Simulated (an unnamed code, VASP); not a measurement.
## GaP: VASP beside the unnamed code

Wanted: the spread between two codes on one cell, functional and k mesh. The cell is taken from a series of runs on this material, whose earlier steps may have relaxed, scaled, displaced or heated it; both programs get it as it stands.

Method: plane waves, with VASP 6.6.1 beside it; LDA, in the unnamed code.

## (1) The structure

The cell holds 2 atoms: 1 Ga and 1 P. Its edges and angles: a = 3.827 Å, b = 3.942 Å, c = 24.600 Å, α = 90.0°, β = 90.0°, γ = 119.0°. Vacuum lies along c.

## (2) the unnamed code: zone-centre phonons, LDA, pair 1

The unnamed code runs on its PAW soft_1 files.

Second derivatives magnify differences that forces hide, and they need a tight electronic threshold.

Contents of input.yaml:

```yaml
crystal:
  lattice:
    - [3.8265854245, 0.0, 0.0]
    - [-1.9132927123, 3.446476995, 0.0]
    - [0.0, 0.0, 24.6]
  atoms:
    - { symbol: Ga, position: [0.335240797, 0.670481594, 0.4117768559] }
    - { symbol: P, position: [0.664759203, 0.329518406, 0.4012312742] }
  periodic: [true, true, false]
kpoints:
  mp_grid: { grid: [9, 9, 1] }
hamiltonian:
  xc: lda
  pseudopotentials: { kind: paw, paw: { folder: soft_1 }, xc_functional: pbe }
scf:
  occupations: { method: fixed }
output:
  eigenvalues: true
phonons:
  method: dfpt
```

Run with:

```
dft run input.yaml --threads 4 --pin off --max-ram 16384MiB --backend cpu --events-out ev --progress --plain --runs-dir out
```

Numbers of over 12 decimals in the logs are rounded to 6 here.

Output:

```text
zone centre: on kpoints.mp_grid the ground state, and the responses unless they are solved on pairs of k-points, stand on 25 of the mesh's 81 k-points, reduced under 2 symmetry operations, with k and −k counted as one. Each operation leaves every solved displacement unchanged or reverses it
Engine: dft, aarch64-unknown-linux-gnu
Pseudopotentials: kind: paw
Pseudopotential: Ga, paw, valence charge 13, recommended cutoff 420 eV (normal), soft_1/Ga.paw
Pseudopotential: P, paw, valence charge 5, recommended cutoff 420 eV (normal), soft_1/P.paw
Functional definition: SPW92
  exchange = slater_x
  correlation = pw_c
Crystal: 2 atoms, lattice volume = 324.431 Å³
Basis set: ecut = 420 eV, 6387 PW (Γ), exchange–correlation on 54×54×360 points (8 copies of the dense FFT grid, shifted against one another)
Bands: 13, of which v1, the nominal top of the filled ones, is band 9 counted from 1 (8 counted from 0)
Symmetry: 2 space group operations
k-points: 25 of 81 (time reversal used)
Non-local potential: Ga, projectors of the file, l = 0: 2, l = 1: 2, l = 2: 3, l = 3: 1
Non-local potential: P, projectors of the file, l = 0: 2, l = 1: 2, l = 2: 1
PAW form: soft (Blöchl's): semilocal exchange-correlation on the pseudo side does not see the compensation charge
PAW frozen core: Ga, regenerated for the run's functional, and the local potential with it (the file was generated under x = pbe(κ = 0.804, μ = 0.219515), c = pbe(β = 0.066725))
PAW frozen core: P, regenerated for the run's functional, and the local potential with it (the file was generated under x = pbe(κ = 0.804, μ = 0.219515), c = pbe(β = 0.066725))
PAW one-centre angular grid: Ga, 590 points (default); XC on 64 Gauss nodes
PAW one-centre angular grid: P, 110 points (default); XC on 64 Gauss nodes
Initial density: superposition of atomic densities (neutral atoms: chi_scale 0, normalization atom)
Initial wavefunctions: pseudopotential atomic-orbital guess
Functional: x = slater, c = lda
SCF iter   1: F=—  HF=-4433.053349 eV  |F-HF|=—  |Δ(HF+E_count)|=         —  Δρ=1.72e-2  dr2=1.52e0  ethr=3.10e-3  ⟨swp⟩=7.6  Hψ=2249  notcnv=0  defer=43
preconditioner: auto → none  [insulator: Δε(μ)=1.513 eV  Ē_g=14.511 eV  n_scr=12 (ndim 8)  ℏωp=8.7 eV  f_vac=0.781  ε∞_Penn≈1.4]
SCF iter   2: F=—  HF=-4432.682999 eV  |F-HF|=—  |Δ(HF+E_count)|=   3.70e-1  Δρ=8.72e-3  dr2=4.09e-1  ethr=3.10e-3  ⟨swp⟩=4.5  Hψ=1022  notcnv=0  defer=48
SCF iter   3: F=—  HF=-4432.615147 eV  |F-HF|=—  |Δ(HF+E_count)|=   6.79e-2  Δρ=4.29e-3  dr2=1.23e-1  ethr=2.27e-3  ⟨swp⟩=4.4  Hψ=869  notcnv=0  defer=48
SCF iter   4: F=—  HF=-4432.592808 eV  |F-HF|=—  |Δ(HF+E_count)|=   2.23e-2  Δρ=2.07e-3  dr2=1.18e-2  ethr=6.85e-4  ⟨swp⟩=3.3  Hψ=708  notcnv=0  defer=50
SCF iter   5: F=—  HF=-4432.590296 eV  |F-HF|=—  |Δ(HF+E_count)|=   2.51e-3  Δρ=8.11e-4  dr2=1.02e-3  ethr=6.58e-5  ⟨swp⟩=3.0  Hψ=673  notcnv=0  defer=50
SCF iter   6: F=—  HF=-4432.590303 eV  |F-HF|=—  |Δ(HF+E_count)|=   6.59e-6  Δρ=1.90e-4  dr2=3.79e-5  ethr=5.67e-6  ⟨swp⟩=3.2  Hψ=676  notcnv=0  defer=50
SCF iter   7: F=—  HF=-4432.590315 eV  |F-HF|=—  |Δ(HF+E_count)|=   1.29e-5  Δρ=1.95e-5  dr2=1.88e-6  ethr=2.11e-7  ⟨swp⟩=2.4  Hψ=565  notcnv=0  defer=49
SCF iter   8: F=—  HF=-4432.590320 eV  |F-HF|=—  |Δ(HF+E_count)|=   4.80e-6  Δρ=2.88e-6  dr2=3.79e-8  ethr=1.04e-8  ⟨swp⟩=2.9  Hψ=560  notcnv=0  defer=46
SCF iter   9: F=—  HF=-4432.590320 eV  |F-HF|=—  |Δ(HF+E_count)|=   8.18e-9  Δρ=9.76e-7  dr2=2.16e-9  ethr=2.10e-10  ⟨swp⟩=3.4  Hψ=655  notcnv=0  defer=46
SCF iter  10: F=-4432.590320 eV  HF=-4432.590320 eV  |F-HF|=1.00e-11  |Δ(HF+E_count)|=  1.71e-10  Δρ=1.16e-7  dr2=3.28e-11  ethr=1.00e-12  ⟨swp⟩=19.2  Hψ=3945  notcnv=0
SCF 1 converged in 10 iterations: F = -4432.590320 eV  dr2 = 3.28e-11
  greatest PAW one-centre occupation: 0.995 electrons in one spin orbital (limit 2), on the Ga atom at site 0 (counted from 0), in its partial waves of l = 2
DFPT response loops at Γ: preconditioner auto → none (the input reference at scf.mixing.eps_inf says where Resta's filter doesn't serve); β = 0.50; Broyden in place of MSR1
SCF converged after 10 iterations
Free energy (F): -4432.590320 eV
Harris-Foulkes:  -4432.590320 eV  (|F-HF|=1.00e-11)
Internal energy: -4432.590320 eV  (E = F + TS)
E sigma→0 (E₀):  -4432.590320 eV
Fermi energy:    -5.552482 eV
--- Per-component energies (eV) ---
  E_band       = -283.427426
  E_kinetic    = 178.955790
  E_local      = -13972.377740  (includes V_loc(G=0)·N_el)
  E_nonlocal   = -58.428585
  E_hartree    = 7050.146273
  E_xc         = -133.824091
  E_vxc        = -115.788594  (∫ρ·V_xc dr)
  E_paw        = -2443.554277  (= ΣΔE_a)
  E_vpaw       = -416.080631  (= ΣTr[D̂ρ^β])
  E_aug_tail   = -0.000224  (compensation charges beyond the density's cutoff)
  E_ewald      = 4944.646700
  E_core_change = 1.845833  (= ΣΔE_core)
  E_smearing   = -0.000000  (= −TS)
  E_closure    = -0.000000  (closes the sum)
  Σ components = -4432.590320   (vs F -4432.590320, Δ=0.00e0)
--- Band table (eV; the first three rows and the last of 25) ---
  k-point 0: bands = [... 5 lower, -16.7135, -7.8236, -6.4110, -6.0760, -4.3431, -1.5246 (-1.5247°), -1.0210, -0.8540]
  k-point 1: bands = [... 5 lower, -16.5951, -7.8535, -7.4218, -6.2981, -3.3195, -1.4020 (-1.4020°), -1.0948, -0.3722]
  k-point 2: bands = [... 5 lower, -16.2485, -9.3512, -7.2513, -6.7617, -2.7367, -1.4379 (-1.4379°), -0.4120, 0.0245]
  k-point 24: bands = [... 5 lower, -15.2973, -11.0939, -8.5511, -6.2665, -2.5830, -1.3300, -0.4348, 0.6934]
  ° read free of the cell's end (the report's vacuum.weakly_bound_levels)
--- Phonons (Γ-DFPT): 6 representative perturbations + reference, on 25 of 81 k-points (Σ response iterations 24) ---
  k mesh reduced under 2 symmetry operations, with k and −k counted as one. Each operation leaves every solved displacement unchanged or reverses it
  ASR residual: 1.558e-4 → 0.000e0 eV/Å²; symmetrization residual: 2.163e-6 eV/Å²
  ASR residual per site (eV/Å²): 1.56e-4 8.11e-5
  Γ frequencies (cm⁻¹): 0.00 0.00 0.00 90.89 404.79 414.89
  non-analytic LO–TO correction: not included (Born effective charges unavailable; polar crystals: no LO–TO splitting at Γ)
```

The job ended after 18 s (4 threads of Arm Neoverse V2, shared host; peak memory 0.77 GiB).

## (3) VASP: zone-centre phonons, LDA, pair 1

The same cell, functional (in two slightly different forms) and mesh now go to VASP, with its own data sets.

Lines of VASP's logs that name or quote its potential files are left out.

Contents of INCAR:

```
SYSTEM = GaP
PREC = Accurate
ENCUT = 500
EDIFF = 1E-08
NELM = 120
ISMEAR = 0
SIGMA = 0.01
LREAL = .FALSE.
ALGO = Normal
GGA = PW92
NBANDS = 15
LORBIT = 11
LWAVE = .FALSE.
LCHARG = .FALSE.
ISIF = 2
IBRION = 8
LASPH = .TRUE.
GGA_COMPAT = .FALSE.
EFERMI = MIDGAP
NELMDL = -8
KPAR = 2
```

Contents of POSCAR:

```
GaP
1.0
    3.8265854245      0.0000000000      0.0000000000
   -1.9132927123      3.4464769950      0.0000000000
    0.0000000000      0.0000000000     24.6000000000
Ga P
1 1
Direct
    0.3352407970      0.6704815940      0.4117768559
    0.6647592030      0.3295184060      0.4012312742
```

Contents of KPOINTS:

```
Automatic mesh
0
Gamma
9 9 1
0 0 0
```

Potentials, in the order of the species: Ga_d and P (LDA family, release 64).

Run with:

```
mpirun -np 2 vasp_std
```

Output:

```text
[banner, memory and clock lines left out]
running    2 mpi-ranks, on    1 nodes
 distrk:  each k-point on    1 cores,    2 groups
 distr:  one band on    1 cores,    1 groups

 POSCAR found type information on POSCAR GaP
 POSCAR found :  2 types and       2 ions
|                                                                             |
|               ----> ADVICE to this user running VASP <----                  |
|                                                                             |
|     You enforced a specific xc type in the INCAR file but a different       |
|     [... a line on the potential file left out ...]
|     I HOPE YOU KNOW WHAT YOU ARE DOING!                                     |
|                                                                             |

 LDA part: xc-table for (Slater(with rela. corr.)+PW92), standard interpolation
 POSCAR, INCAR and KPOINTS ok, starting setup
 FFT: planning ... GRIDC
 FFT: planning ... GRID_SOFT
 FFT: planning ... GRID
 WAVECAR not read
 entering main loop
       N       E                     dE             d eps       ncg     rms          rms(c)
DAV:   1     0.808332157573E+02    0.80833E+02   -0.69773E+03   886   0.847E+02
DAV:   2    -0.122726169240E+01   -0.82060E+02   -0.78989E+02   969   0.178E+02
DAV:   3    -0.940345053855E+01   -0.81762E+01   -0.81339E+01   968   0.578E+01
DAV:   4    -0.978437550580E+01   -0.38092E+00   -0.38066E+00  1070   0.137E+01
DAV:   5    -0.979148337773E+01   -0.71079E-02   -0.71059E-02  1064   0.161E+00
DAV:   6    -0.979183599941E+01   -0.35262E-03   -0.35262E-03  1077   0.352E-01
DAV:   7    -0.979184018160E+01   -0.41822E-05   -0.41822E-05  1078   0.411E-02
DAV:   8    -0.979184032317E+01   -0.14157E-06   -0.14152E-06  1105   0.825E-03    0.436E+00
DAV:   9    -0.933439173792E+01    0.45745E+00   -0.92811E-01  1068   0.133E+01    0.280E+00
DAV:  10    -0.927678455577E+01    0.57607E-01   -0.29412E-01  1030   0.324E+00    0.918E-01
DAV:  11    -0.926982306147E+01    0.69615E-02   -0.32222E-02  1004   0.217E+00    0.327E-01
DAV:  12    -0.926888454431E+01    0.93852E-03   -0.42518E-03  1110   0.686E-01    0.152E-01
DAV:  13    -0.926893764790E+01   -0.53104E-04   -0.54410E-04  1151   0.237E-01    0.711E-02
DAV:  14    -0.926904981429E+01   -0.11217E-03   -0.65132E-04   954   0.195E-01    0.420E-02
[...]
DAV:  23    -0.927035474082E+01   -0.86855E-05   -0.32877E-07   925   0.321E-03    0.969E-04
DAV:  24    -0.927035752715E+01   -0.27863E-05   -0.60419E-08   830   0.954E-04    0.713E-04
DAV:  25    -0.927035915104E+01   -0.16239E-05   -0.55567E-08   752   0.108E-03    0.119E-04
DAV:  26    -0.927035936620E+01   -0.21516E-06   -0.40893E-09   795   0.434E-04    0.146E-04
DAV:  27    -0.927035949809E+01   -0.13189E-06   -0.21777E-09   635   0.221E-04    0.837E-05
DAV:  28    -0.927035952770E+01   -0.29616E-07   -0.36393E-10   760   0.135E-04    0.283E-05
DAV:  29    -0.927035954843E+01   -0.20729E-07   -0.24705E-10   648   0.764E-05    0.210E-05
DAV:  30    -0.927035955215E+01   -0.37198E-08    0.46927E-12   711   0.504E-05
   1 F= -.92703596E+01 E0= -.92703596E+01  d E =0.000000E+00
 Linear response reoptimize wavefunctions to high precision
DAV:   1    -0.927035955493E+01   -0.27776E-08    0.39745E-11   739   0.386E-05
DAV:   2    -0.927035955489E+01    0.39108E-10    0.82144E-11   802   0.228E-05
 Linear response DOF=           6
 Linear response progress:
  Degree of freedom:   1/  6
       N       E                     dE             d eps       ncg     rms          rms(c)
RMM:   1    -0.168882376329E+00   -0.16888E+00   -0.24171E-02  1507   0.818E+00
RMM:   2    -0.166780026155E+00    0.21024E-02   -0.40580E-02  2371   0.148E+00    0.733E-02
RMM:   3    -0.166450691065E+00    0.32934E-03   -0.28068E-03  2532   0.371E-01    0.597E-02
RMM:   4    -0.166285380680E+00    0.16531E-03   -0.34977E-04  2578   0.142E-01    0.198E-02
RMM:   5    -0.166231579434E+00    0.53801E-04   -0.71671E-05  2639   0.559E-02    0.374E-03
RMM:   6    -0.166220626868E+00    0.10953E-04   -0.15856E-05  2658   0.243E-02    0.114E-03
RMM:   7    -0.166218690159E+00    0.19367E-05   -0.38430E-06  2692   0.110E-02    0.595E-04
RMM:   8    -0.166217038966E+00    0.16512E-05   -0.11080E-06  2671   0.545E-03    0.160E-04
RMM:   9    -0.166216411328E+00    0.62764E-06   -0.31202E-07  2695   0.273E-03    0.594E-05
RMM:  10    -0.166216353097E+00    0.58230E-07   -0.95973E-08  2711   0.138E-03    0.389E-05
RMM:  11    -0.166216335525E+00    0.17572E-07   -0.21756E-08  2662   0.721E-04    0.105E-05
RMM:  12    -0.166216361207E+00   -0.25682E-07   -0.40221E-09  2568   0.387E-04    0.179E-05
RMM:  13    -0.166216349923E+00    0.11284E-07   -0.28399E-09  2599   0.223E-04    0.107E-05
RMM:  14    -0.166216336037E+00    0.13886E-07   -0.11565E-08  2549   0.138E-04    0.498E-06
RMM:  15    -0.166216327393E+00    0.86442E-08   -0.78658E-09  2545   0.944E-05    0.107E-06
 first order change of Fermi-energy   0.80746E-03
 force on displaced ion       1 direction 1 : -13.549   0.011  -0.000
 Linear response progress:
  Degree of freedom:   2/  6
       N       E                     dE             d eps       ncg     rms          rms(c)
RMM:   1    -0.169291996756E+00   -0.16929E+00   -0.36546E-02   917   0.801E+00
RMM:   2    -0.166843886860E+00    0.24481E-02   -0.38038E-02  1437   0.149E+00    0.742E-02
[...]
RMM:   8    -0.177572806479E+00   -0.30863E-05   -0.27883E-07  1621   0.400E-03    0.435E-04
RMM:   9    -0.177577005448E+00   -0.41990E-05   -0.32245E-07  1521   0.181E-03    0.343E-04
RMM:  10    -0.177578828665E+00   -0.18232E-05   -0.20753E-07  1548   0.120E-03    0.167E-04
RMM:  11    -0.177579066868E+00   -0.23820E-06   -0.84754E-08  1481   0.968E-04    0.854E-05
RMM:  12    -0.177579130333E+00   -0.63465E-07   -0.65853E-08  1526   0.567E-04    0.804E-05
RMM:  13    -0.177579235648E+00   -0.10532E-06   -0.84846E-09  1597   0.217E-04    0.358E-05
RMM:  14    -0.177579206384E+00    0.29264E-07   -0.59944E-09  1491   0.165E-04    0.171E-05
RMM:  15    -0.177579266160E+00   -0.59776E-07   -0.15164E-09  1493   0.102E-04    0.106E-05
RMM:  16    -0.177579342239E+00   -0.76079E-07   -0.14445E-09  1461   0.954E-05    0.742E-06
RMM:  17    -0.177579320350E+00    0.21889E-07   -0.64567E-10  1507   0.661E-05    0.501E-06
RMM:  18    -0.177579270136E+00    0.50214E-07   -0.70981E-10  1481   0.625E-05    0.494E-06
RMM:  19    -0.177579288134E+00   -0.17998E-07   -0.71620E-10  1486   0.534E-05    0.252E-06
RMM:  20    -0.177579304743E+00   -0.16609E-07   -0.73664E-10  1515   0.493E-05    0.134E-06
RMM:  21    -0.177579303801E+00    0.94153E-09   -0.69161E-10  1502   0.452E-05    0.649E-07
 first order change of Fermi-energy   0.42861E+00
 force on displaced ion       1 direction 3 :   0.000  -0.055  -0.645
 Linear response progress:
  Degree of freedom:   4/  6
       N       E                     dE             d eps       ncg     rms          rms(c)
RMM:   1    -0.514080745149E-01   -0.51408E-01    0.11299E-02  2890   0.197E+00
RMM:   2    -0.478949396511E-01    0.35131E-02   -0.94451E-03  2312   0.656E-01    0.133E-01
RMM:   3    -0.480937093490E-01   -0.19877E-03   -0.98692E-04  2433   0.235E-01    0.672E-02
RMM:   4    -0.483758963804E-01   -0.28219E-03   -0.16370E-04  2418   0.859E-02    0.114E-02
RMM:   5    -0.483750911154E-01    0.80527E-06   -0.14069E-05  2652   0.270E-02    0.727E-03
RMM:   6    -0.483508563368E-01    0.24235E-04   -0.38422E-06  2551   0.112E-02    0.224E-03
RMM:   7    -0.483729369599E-01   -0.22081E-04   -0.90706E-07  2573   0.572E-03    0.112E-03
RMM:   8    -0.483713644076E-01    0.15726E-05   -0.10241E-07  2648   0.189E-03    0.310E-04
RMM:   9    -0.483712314607E-01    0.13295E-06   -0.32138E-08  2665   0.752E-04    0.725E-05
RMM:  10    -0.483709491903E-01    0.28227E-06   -0.62036E-09  2548   0.347E-04    0.340E-05
RMM:  11    -0.483711529479E-01   -0.20376E-06   -0.28001E-09  2628   0.167E-04    0.108E-05
RMM:  12    -0.483711488155E-01    0.41323E-08   -0.35388E-10  2595   0.858E-05    0.476E-06
 first order change of Fermi-energy  -0.58595E-03
 force on displaced ion       2 direction 1 : -13.526   0.008  -0.000
 Linear response progress:
  Degree of freedom:   5/  6
       N       E                     dE             d eps       ncg     rms          rms(c)
RMM:   1    -0.515563773234E-01   -0.51556E-01    0.17949E-02  1679   0.200E+00
RMM:   2    -0.485121748460E-01    0.30442E-02   -0.93804E-03  1407   0.656E-01    0.139E-01
RMM:   3    -0.486855506629E-01   -0.17338E-03   -0.97558E-04  1489   0.238E-01    0.688E-02
RMM:   4    -0.489665217060E-01   -0.28097E-03   -0.18457E-04  1460   0.892E-02    0.120E-02
RMM:   5    -0.489643374782E-01    0.21842E-05   -0.15354E-05  1608   0.293E-02    0.685E-03
RMM:   6    -0.489432207291E-01    0.21117E-04   -0.39455E-06  1557   0.115E-02    0.262E-03
RMM:   7    -0.489612126458E-01   -0.17992E-04   -0.93038E-07  1493   0.624E-03    0.525E-04
RMM:   8    -0.489608529601E-01    0.35969E-06   -0.30808E-07  1605   0.267E-03    0.256E-04
RMM:   9    -0.489605226388E-01    0.33032E-06   -0.57449E-08  1610   0.104E-03    0.711E-05
RMM:  10    -0.489605103068E-01    0.12332E-07   -0.18439E-08  1547   0.413E-04    0.235E-05
RMM:  11    -0.489606154294E-01   -0.10512E-06   -0.23035E-09  1615   0.194E-04    0.110E-05
RMM:  12    -0.489605486100E-01    0.66819E-07   -0.46233E-10  1539   0.105E-04    0.109E-05
RMM:  13    -0.489606398028E-01   -0.91193E-07   -0.19480E-09  1503   0.842E-05    0.851E-06
RMM:  14    -0.489606033764E-01    0.36426E-07   -0.80897E-10  1525   0.588E-05    0.360E-06
RMM:  15    -0.489606046992E-01   -0.13228E-08   -0.12410E-10  1546   0.348E-05    0.203E-06
 first order change of Fermi-energy  -0.16279E-01
 force on displaced ion       2 direction 2 :   0.000 -12.880  -0.075
 Linear response progress:
  Degree of freedom:   6/  6
       N       E                     dE             d eps       ncg     rms          rms(c)
RMM:   1    -0.671891913068E-01   -0.67189E-01    0.40257E-02  1621   0.127E+00
RMM:   2    -0.674085253291E-01   -0.21933E-03   -0.37315E-03  1422   0.362E-01    0.478E-02
RMM:   3    -0.675068895103E-01   -0.98364E-04   -0.31698E-04  1518   0.115E-01    0.343E-02
RMM:   4    -0.675489732821E-01   -0.42084E-04   -0.33547E-05  1611   0.392E-02    0.230E-02
RMM:   5    -0.675757257806E-01   -0.26752E-04   -0.95052E-06  1578   0.178E-02    0.241E-03
RMM:   6    -0.675663132035E-01    0.94126E-05   -0.11433E-06  1468   0.755E-03    0.162E-03
RMM:   7    -0.675648078327E-01    0.15054E-05   -0.26562E-07  1607   0.309E-03    0.880E-04
RMM:   8    -0.675631785237E-01    0.16293E-05   -0.35226E-07  1522   0.206E-03    0.840E-04
RMM:   9    -0.675622997763E-01    0.87875E-06   -0.32309E-08  1639   0.766E-04    0.602E-04
RMM:  10    -0.675588793763E-01    0.34204E-05   -0.83178E-08  1401   0.786E-04    0.135E-04
RMM:  11    -0.675592688057E-01   -0.38943E-06   -0.15820E-08  1658   0.331E-04    0.132E-04
RMM:  12    -0.675596719741E-01   -0.40317E-06   -0.21215E-08  1584   0.292E-04    0.538E-05
RMM:  13    -0.675596856404E-01   -0.13666E-07   -0.92689E-09  1544   0.181E-04    0.569E-05
RMM:  14    -0.675597500523E-01   -0.64412E-07   -0.71266E-09  1567   0.151E-04    0.288E-05
RMM:  15    -0.675597208584E-01    0.29194E-07   -0.18301E-09  1561   0.739E-05    0.394E-05
RMM:  16    -0.675596525171E-01    0.68341E-07   -0.63531E-10  1591   0.479E-05    0.125E-05
RMM:  17    -0.675596795390E-01   -0.27022E-07   -0.58942E-10  1575   0.369E-05    0.106E-05
RMM:  18    -0.675597012030E-01   -0.21664E-07   -0.47875E-10  1563   0.249E-05    0.227E-06
RMM:  19    -0.675597143607E-01   -0.13158E-07   -0.53506E-10  1557   0.218E-05    0.156E-06
RMM:  20    -0.675597114083E-01    0.29524E-08   -0.68223E-10  1484   0.194E-05    0.293E-06
 first order change of Fermi-energy  -0.42925E+00
 force on displaced ion       2 direction 3 :   0.000  -0.073  -0.647
 Linear response finished
```

(Part 1 of 2 ends here.)

[Lines on the potential files, build, host, timing and source positions are cut from VASP's logs without a mark.]

[Logs are printed without paths, hosts, clocks, repeated set-up lines and the standing remarks that a program may print on its own settings, such as how far it seeks lower states.]

[Hosts, paths, dates, database ids (printed as entryN), source tags and the programs' standing remarks are cut or masked in the printed files.]

[VASP runs that did not converge can be left out without a line of their own.]
